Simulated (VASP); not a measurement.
All values below come from optB86b-vdW, VASP's PBE PAW potentials (set 64) (plane waves; VASP 6.6.1).

The input files of a VASP run:

**KPOINTS**
```
Automatic
0
Gamma
  6 6 6
```

POSCAR:
```
Li2S
1.0
  0.0000000000   2.8272200708   2.8272200708
  2.8272200708   0.0000000000   2.8272200708
  2.8272200708   2.8272200708   0.0000000000
Li S
2 1
Cartesian
  1.4136100354   1.4136100354   1.4136100354
  4.2408301062   4.2408301062   4.2408301062
  0.0000000000   0.0000000000   0.0000000000
```

INCAR:
```
AGGAC = 0.0
ALGO = Normal
EDIFF = 1E-6
EDIFFG = -0.02
ENCUT = 520
GGA = MK
IBRION = 2
ISIF = 3
ISMEAR = 0
LASPH = .TRUE.
LCHARG = .FALSE.
LREAL = .FALSE.
LUSE_VDW = .TRUE.
LWAVE = .FALSE.
NELM = 100
NSW = 60
PARAM1 = 0.1234
PARAM2 = 1.0
PREC = Accurate
SIGMA = 0.05
SYSTEM = Li2S
```

POTCAR, in this order: Li_sv S (PBE.64 set). Program: vasp_std.

What VASP printed:

### OSZICAR
```
       N       E                     dE             d eps       ncg     rms          rms(c)
DAV:   1     0.434978929871E+02    0.43498E+02   -0.56456E+03   320   0.117E+03
DAV:   2    -0.350213910116E+01   -0.47000E+02   -0.45577E+02   406   0.202E+02
DAV:   3    -0.890937345488E+01   -0.54072E+01   -0.53908E+01   532   0.580E+01
DAV:   4    -0.919826074976E+01   -0.28889E+00   -0.28868E+00   498   0.136E+01
DAV:   5    -0.920360680576E+01   -0.53461E-02   -0.53455E-02   488   0.178E+00    0.387E+00
DAV:   6    -0.889366265129E+01    0.30994E+00   -0.70178E-01   342   0.380E+00    0.298E+00
DAV:   7    -0.887975901590E+01    0.13904E-01   -0.20125E-01   464   0.226E+00    0.190E+00
DAV:   8    -0.889039248929E+01   -0.10633E-01   -0.36252E-02   410   0.139E+00    0.636E-01
DAV:   9    -0.888946700717E+01    0.92548E-03   -0.31605E-03   436   0.321E-01    0.190E-01
DAV:  10    -0.888994221185E+01   -0.47520E-03   -0.10556E-03   352   0.223E-01    0.121E-01
DAV:  11    -0.888993753749E+01    0.46744E-05   -0.69063E-05   450   0.696E-02    0.362E-02
DAV:  12    -0.888994216314E+01   -0.46256E-05   -0.87224E-06   360   0.243E-02    0.354E-03
DAV:  13    -0.888994194387E+01    0.21926E-06   -0.15170E-06   382   0.876E-03
   1 F= -.88899419E+01 E0= -.88899419E+01  d E =-.888994E+01
       N       E                     dE             d eps       ncg     rms          rms(c)
DAV:   1    -0.889416944206E+01   -0.42273E-02   -0.58670E-02   326   0.180E+00    0.440E-01
DAV:   2    -0.889166219252E+01    0.25072E-02   -0.10307E-02   400   0.745E-01    0.191E-01
DAV:   3    -0.889126268912E+01    0.39950E-03   -0.13916E-03   362   0.236E-01    0.108E-01
DAV:   4    -0.889122885016E+01    0.33839E-04   -0.76834E-05   538   0.658E-02    0.512E-02
DAV:   5    -0.889122369849E+01    0.51517E-05   -0.24479E-05   604   0.407E-02    0.208E-02
DAV:   6    -0.889122361725E+01    0.81246E-07   -0.15629E-06   278   0.137E-02
   2 F= -.88912236E+01 E0= -.88912236E+01  d E =-.128167E-02
       N       E                     dE             d eps       ncg     rms          rms(c)
DAV:   1    -0.889228852377E+01   -0.10648E-02   -0.16729E-02   324   0.961E-01    0.236E-01
DAV:   2    -0.889158027830E+01    0.70825E-03   -0.29223E-03   402   0.399E-01    0.102E-01
DAV:   3    -0.889146747453E+01    0.11280E-03   -0.39224E-04   360   0.125E-01    0.576E-02
DAV:   4    -0.889145689441E+01    0.10580E-04   -0.22229E-05   536   0.353E-02    0.271E-02
DAV:   5    -0.889145486599E+01    0.20284E-05   -0.69428E-06   594   0.218E-02    0.112E-02
DAV:   6    -0.889145491021E+01   -0.44217E-07   -0.44246E-07   188   0.737E-03
   3 F= -.88914549E+01 E0= -.88914549E+01  d E =-.151297E-02
```

### OUTCAR
```
------------------------ aborting loop because EDIFF is reached ----------------------------------------
  FORCE on cell =-STRESS in cart. coord.  units (eV):
  Direction    XX          YY          ZZ          XY          YZ          ZX
  --------------------------------------------------------------------------------------
  Total        0.0128090      0.0128090      0.0128090      0.0000000     -0.0000000     -0.0000000
  in kB        0.4475511      0.4475511      0.4475511      0.0000000     -0.0000000     -0.0000000
  external PRESSURE =       0.4475511 kB  Pullay stress =       0.0000000 kB
  volume of cell :       45.85
      direct lattice vectors                 reciprocal lattice vectors
    -0.000000000  2.840867385  2.840867385    -0.176002584  0.176002584  0.176002584
     2.840867385  0.000000000  2.840867385     0.176002584 -0.176002584  0.176002584
     2.840867385  2.840867385  0.000000000     0.176002584  0.176002584 -0.176002584
 POSITION                                       TOTAL-FORCE (eV/Angst)
 -----------------------------------------------------------------------------------
      1.42043      1.42043      1.42043        -0.000000     -0.000000      0.000000
      4.26130      4.26130      4.26130         0.000000      0.000000     -0.000000
      0.00000      0.00000      0.00000         0.000000      0.000000      0.000000
 -----------------------------------------------------------------------------------
    total drift:                                0.000000     -0.000000      0.000000
  FREE ENERGIE OF THE ION-ELECTRON SYSTEM (eV)
  ---------------------------------------------------
  free  energy   TOTEN  =        -8.8914549102 eV

  energy  without entropy=       -8.8914549102  energy(sigma->0) =       -8.89145491

 reached required accuracy - stopping structural energy minimisation
```
(Selected blocks of OUTCAR.)

File CONTCAR:
```
Li2S
   1.00000000000000
    -0.0000000000000000    2.8408673850244326    2.8408673850244326
     2.8408673850244326    0.0000000000000000    2.8408673850244326
     2.8408673850244326    2.8408673850244326    0.0000000000000000
  Li              S
     2     1
Direct
     0.2500000000000000    0.2500000000000000    0.2500000000000000
     0.7500000000000000    0.7500000000000000    0.7500000000000000
     0.0000000000000000    0.0000000000000000    0.0000000000000000
```

The compound is Li2S in the antifluorite structure. This run relaxes it. Symmetry was kept, so distortions that lower it aren't found. The start is the result of an earlier pass.
